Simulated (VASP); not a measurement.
Method: PBE GGA with D3 dispersion (Becke-Johnson damping), VASP's PBE PAW potentials (set 64) (plane waves; VASP 6.6.1).

A VASP calculation is set up with these files.

### INCAR
```
LMAXMIX = 4   # l cut-off of mixed one-centre charges
SIGMA = 0.05
LASPH = .TRUE.   # aspherical one-centre terms
ALGO = Normal   # blocked Davidson
IVDW = 12
ENCUT = 400   # plane-wave cut-off (eV)
LCHARG = .FALSE.
ISMEAR = 0   # Gaussian
EDIFF = 1E-6   # SCF stop (eV)
EDIFFG = -0.02
SYSTEM = MoSe2 bilayer
GGA = PE   # PBE
ISIF = 4
PREC = Accurate
NELM = 100
LREAL = .FALSE.   # projection in real space or not
IBRION = 2   # conjugate gradients
LWAVE = .FALSE.
NSW = 60   # most ionic steps
```

File KPOINTS:
```
Automatic mesh
0
Gamma
7 7 1
0 0 0
```

### POSCAR
```
MoSe2 bilayer
1.0
  3.2861100845   0.0000000000   0.0000000000
 -1.6430550423   2.8458552316   0.0000000000
  0.0000000000   0.0000000000  25.8620596273
Mo Se
2 4
direct
  0.6666670000   0.3333330000   0.3747344991
  0.3333330000   0.6666670000   0.6252655009
  0.3333330000   0.6666670000   0.4395409442
  0.3333330000   0.6666670000   0.3099373862
  0.6666670000   0.3333330000   0.6900626138
  0.6666670000   0.3333330000   0.5604590558
```

POTCAR, in this order: Mo_sv Se (PBE.64 set). Program: vasp_std.

Output of the run:

**OUTCAR**
```
 ion  position               nearest neighbor table
   1  0.667  0.333  0.375-   4 2.53   4 2.53   4 2.53   3 2.53   3 2.53   3 2.53
   2  0.333  0.667  0.625-   5 2.53   5 2.53   5 2.53   6 2.53   6 2.53   6 2.53
   3  0.333  0.667  0.440-   1 2.53   1 2.53   1 2.53
   4  0.333  0.667  0.310-   1 2.53   1 2.53   1 2.53
   5  0.667  0.333  0.690-   2 2.53   2 2.53   2 2.53
   6  0.667  0.333  0.560-   2 2.53   2 2.53   2 2.53
  LATTYP: Found a hexagonal cell.
 ALAT       =     3.2861100845
 C/A-ratio  =     7.8701135879
 Subroutine PRICEL returns:
 Original cell was already a primitive cell.
 Subroutine GETGRP returns: Found 12 space group operations
The static configuration has the point symmetry D_3d.
The dynamic configuration has the point symmetry D_3d.
 Subroutine INISYM returns: Found 12 space group operations
 Subroutine IBZKPT returns following result:
 Found      8 irreducible k-points:

 Following reciprocal coordinates:
            Coordinates               Weight
  0.000000  0.000000  0.000000      1.000000
  0.142857 -0.000000  0.000000      6.000000
  0.285714 -0.000000  0.000000      6.000000
  0.428571 -0.000000  0.000000      6.000000
...
```

OSZICAR:
```
...
DAV:   3    -0.399100913279E+02    0.46585E-05   -0.23856E-05   569   0.320E-02    0.111E-02
DAV:   4    -0.399100911631E+02    0.16486E-06   -0.71334E-06   547   0.133E-02
   6 F= -.42344428E+02 E0= -.42344428E+02  d E =-.129879E-03
       N       E                     dE             d eps       ncg     rms          rms(c)
DAV:   1    -0.399092413518E+02    0.84998E-03   -0.79433E-02   496   0.208E+00    0.695E-02
DAV:   2    -0.399095377372E+02   -0.29639E-03   -0.33595E-03   590   0.354E-01    0.360E-02
DAV:   3    -0.399095180740E+02    0.19663E-04   -0.99392E-05   569   0.641E-02    0.216E-02
DAV:   4    -0.399095177895E+02    0.28450E-06   -0.27420E-05   617   0.261E-02    0.115E-02
DAV:   5    -0.399095185964E+02   -0.80692E-06   -0.43722E-06   488   0.133E-02
   7 F= -.42344579E+02 E0= -.42344579E+02  d E =-.280758E-03
       N       E                     dE             d eps       ncg     rms          rms(c)
DAV:   1    -0.399071037924E+02    0.24140E-02   -0.31634E-01   496   0.414E+00    0.138E-01
DAV:   2    -0.399082831651E+02   -0.11794E-02   -0.13352E-02   590   0.706E-01    0.702E-02
DAV:   3    -0.399082075835E+02    0.75582E-04   -0.40272E-04   569   0.129E-01    0.420E-02
DAV:   4    -0.399082066978E+02    0.88568E-06   -0.10526E-04   618   0.509E-02    0.223E-02
DAV:   5    -0.399082093047E+02   -0.26069E-05   -0.16676E-05   616   0.260E-02    0.920E-03
DAV:   6    -0.399082090826E+02    0.22210E-06   -0.54349E-06   480   0.125E-02
   8 F= -.42344721E+02 E0= -.42344721E+02  d E =-.423572E-03
       N       E                     dE             d eps       ncg     rms          rms(c)
DAV:   1    -0.399077857579E+02    0.42355E-03   -0.12386E-02   496   0.822E-01    0.477E-02
DAV:   2    -0.399077810267E+02    0.47312E-05   -0.59826E-04   512   0.146E-01    0.261E-02
DAV:   3    -0.399077702051E+02    0.10822E-04   -0.49930E-05   572   0.423E-02    0.117E-02
DAV:   4    -0.399077674523E+02    0.27528E-05   -0.15055E-05   577   0.196E-02    0.592E-03
DAV:   5    -0.399077671504E+02    0.30188E-06   -0.34016E-06   463   0.115E-02
   9 F= -.42344843E+02 E0= -.42344843E+02  d E =-.121622E-03
       N       E                     dE             d eps       ncg     rms          rms(c)
DAV:   1    -0.399065691010E+02    0.11984E-02   -0.11175E-01   496   0.247E+00    0.143E-01
DAV:   2    -0.399065177994E+02    0.51302E-04   -0.53131E-03   512   0.437E-01    0.769E-02
DAV:   3    -0.399064190144E+02    0.98785E-04   -0.42779E-04   565   0.124E-01    0.350E-02
DAV:   4    -0.399063909892E+02    0.28025E-04   -0.13485E-04   624   0.583E-02    0.179E-02
DAV:   5    -0.399063865360E+02    0.44532E-05   -0.30673E-05   614   0.328E-02    0.787E-03
DAV:   6    -0.399063852336E+02    0.13025E-05   -0.57668E-06   517   0.131E-02    0.373E-03
DAV:   7    -0.399063854110E+02   -0.17740E-06   -0.15835E-06   422   0.603E-03
  10 F= -.42345152E+02 E0= -.42345152E+02  d E =-.430608E-03
       N       E                     dE             d eps       ncg     rms          rms(c)
DAV:   1    -0.399041166389E+02    0.22686E-02   -0.44723E-01   496   0.494E+00    0.287E-01
DAV:   2    -0.399039221663E+02    0.19447E-03   -0.21305E-02   512   0.875E-01    0.154E-01
DAV:   3    -0.399035290897E+02    0.39308E-03   -0.17324E-03   565   0.250E-01    0.699E-02
DAV:   4    -0.399034170505E+02    0.11204E-03   -0.53976E-04   624   0.117E-01    0.360E-02
DAV:   5    -0.399033991425E+02    0.17908E-04   -0.12416E-04   614   0.661E-02    0.157E-02
DAV:   6    -0.399033943450E+02    0.47975E-05   -0.22913E-05   517   0.260E-02    0.744E-03
DAV:   7    -0.399033951331E+02   -0.78816E-06   -0.72343E-06   587   0.120E-02
  11 F= -.42345547E+02 E0= -.42345547E+02  d E =-.825717E-03
       N       E                     dE             d eps       ncg     rms          rms(c)
DAV:   1    -0.398993972575E+02    0.39971E-02   -0.17882E+00   496   0.989E+00    0.578E-01
DAV:   2    -0.398986315623E+02    0.76570E-03   -0.84899E-02   512   0.174E+00    0.310E-01
DAV:   3    -0.398970590842E+02    0.15725E-02   -0.69757E-03   581   0.498E-01    0.140E-01
DAV:   4    -0.398966034634E+02    0.45562E-03   -0.21657E-03   624   0.234E-01    0.737E-02
DAV:   5    -0.398965328721E+02    0.70591E-04   -0.51753E-04   621   0.134E-01    0.318E-02
DAV:   6    -0.398965106609E+02    0.22211E-04   -0.93940E-05   588   0.525E-02    0.150E-02
DAV:   7    -0.398965099295E+02    0.73139E-06   -0.29790E-05   612   0.237E-02    0.680E-03
DAV:   8    -0.398965172359E+02   -0.73064E-05   -0.68260E-06   488   0.115E-02    0.357E-03
DAV:   9    -0.398965284630E+02   -0.11227E-04   -0.21393E-06   477   0.593E-03    0.187E-03
DAV:  10    -0.398965434100E+02   -0.14947E-04   -0.23417E-06   426   0.593E-03    0.132E-03
DAV:  11    -0.398965462598E+02   -0.28497E-05   -0.25346E-07   332   0.262E-03    0.960E-04
DAV:  12    -0.398965528449E+02   -0.65852E-05   -0.10864E-06   366   0.221E-03    0.455E-04
DAV:  13    -0.398965538669E+02   -0.10220E-05   -0.74155E-08   311   0.903E-04    0.277E-04
DAV:  14    -0.398965550475E+02   -0.11806E-05   -0.78165E-08   319   0.641E-04    0.172E-04
DAV:  15    -0.398965565383E+02   -0.14908E-05   -0.12161E-07   355   0.689E-04    0.177E-04
DAV:  16    -0.398965571500E+02   -0.61167E-06   -0.84232E-09   262   0.322E-04
  12 F= -.42345489E+02 E0= -.42345489E+02  d E =-.767341E-03
       N       E                     dE             d eps       ncg     rms          rms(c)
DAV:   1    -0.399012688797E+02   -0.47123E-02   -0.53562E-01   496   0.541E+00    0.311E-01
DAV:   2    -0.399010371041E+02    0.23178E-03   -0.25776E-02   512   0.961E-01    0.168E-01
DAV:   3    -0.399005664014E+02    0.47070E-03   -0.20721E-03   558   0.274E-01    0.759E-02
DAV:   4    -0.399004197179E+02    0.14668E-03   -0.64632E-04   624   0.127E-01    0.380E-02
DAV:   5    -0.399004067065E+02    0.13011E-04   -0.14741E-04   607   0.718E-02    0.167E-02
DAV:   6    -0.399004046655E+02    0.20410E-05   -0.26933E-05   525   0.287E-02    0.796E-03
DAV:   7    -0.399004126754E+02   -0.80099E-05   -0.79447E-06   588   0.127E-02    0.371E-03
DAV:   8    -0.399004244244E+02   -0.11749E-04   -0.20352E-06   416   0.608E-03    0.168E-03
DAV:   9    -0.399004341219E+02   -0.96974E-05   -0.94132E-07   387   0.342E-03    0.977E-04
DAV:  10    -0.399004455811E+02   -0.11459E-04   -0.14109E-06   415   0.289E-03    0.532E-04
DAV:  11    -0.399004496963E+02   -0.41152E-05   -0.40193E-07   393   0.158E-03    0.396E-04
DAV:  12    -0.399004529326E+02   -0.32363E-05   -0.53713E-07   401   0.133E-03    0.240E-04
DAV:  13    -0.399004537291E+02   -0.79654E-06   -0.90657E-08   326   0.723E-04
  13 F= -.42345679E+02 E0= -.42345679E+02  d E =-.957659E-03
       N       E                     dE             d eps       ncg     rms          rms(c)
DAV:   1    -0.398998844931E+02    0.56844E-03   -0.12795E-02   496   0.765E-01    0.482E-02
DAV:   2    -0.398999154849E+02   -0.30992E-04   -0.58029E-04   594   0.137E-01    0.216E-02
DAV:   3    -0.398999109747E+02    0.45101E-05   -0.31138E-05   591   0.338E-02    0.113E-02
DAV:   4    -0.398999108969E+02    0.77828E-07   -0.82585E-06   525   0.145E-02
  14 F= -.42345814E+02 E0= -.42345814E+02  d E =-.135404E-03
       N       E                     dE             d eps       ncg     rms          rms(c)
DAV:   1    -0.398978917670E+02    0.20192E-02   -0.11535E-01   496   0.230E+00    0.146E-01
DAV:   2    -0.398981674952E+02   -0.27573E-03   -0.52391E-03   594   0.410E-01    0.655E-02
DAV:   3    -0.398981252608E+02    0.42234E-04   -0.28244E-04   591   0.102E-01    0.344E-02
DAV:   4    -0.398981206786E+02    0.45822E-05   -0.76042E-05   589   0.440E-02    0.188E-02
DAV:   5    -0.398981200466E+02    0.63201E-06   -0.18549E-05   614   0.251E-02    0.574E-03
DAV:   6    -0.398981199938E+02    0.52811E-07   -0.38081E-06   487   0.112E-02
  15 F= -.42346060E+02 E0= -.42346060E+02  d E =-.381110E-03
```

OUTCAR:
```
------------------------ aborting loop because EDIFF is reached ----------------------------------------
 Edisp (eV)   -2.44794
  FORCE on cell =-STRESS in cart. coord.  units (eV):
  Direction    XX          YY          ZZ          XY          YZ          ZX
  --------------------------------------------------------------------------------------
  Total      -0.31107    -0.31107    -0.46351     0.00000     0.00000    -0.00000
  in kB      -2.06066    -2.06066    -3.07052     0.00000     0.00000    -0.00000
  external pressure =       -2.40 kB  Pullay stress =        0.00 kB
  volume of cell :      241.86
      direct lattice vectors                 reciprocal lattice vectors
     3.282338766  0.000000000 -0.000000000     0.304660814  0.175895986  0.000000000
    -1.641169383  2.842589024 -0.000000000    -0.000000000  0.351791973 -0.000000000
    -0.000000000  0.000000000 25.921524749     0.000000000  0.000000000  0.038577978
  FREE ENERGIE OF THE ION-ELECTRON SYSTEM (eV)
  ---------------------------------------------------
  free  energy   TOTEN  =       -42.3460601956 eV

  energy  without entropy=      -42.3460601956  energy(sigma->0) =      -42.34606020

 reached required accuracy - stopping structural energy minimisation
```
(Selected blocks of OUTCAR.)

File CONTCAR:
```
MoSe2 bilayer
   1.00000000000000
     3.2823387663146510    0.0000000000103556   -0.0000000000000000
    -1.6411693831982987    2.8425890235164815   -0.0000000000000000
    -0.0000000000000002    0.0000000000000000   25.9215247485052984
  Mo              Se
     2     4
Direct
     0.6666669999999968    0.3333330000000032    0.3759189593665020
     0.3333330000000032    0.6666669999999968    0.6240810406334980
     0.3333330000000032    0.6666669999999968    0.4406091389625739
     0.3333330000000032    0.6666669999999968    0.3112129956990941
     0.6666669999999968    0.3333330000000032    0.6887870043009059
     0.6666669999999968    0.3333330000000032    0.5593908610374261
```

The cell holds a wide vacuum, so values per volume refer to the whole cell.

The cell is a sheet with vacuum, built from a generated structure.
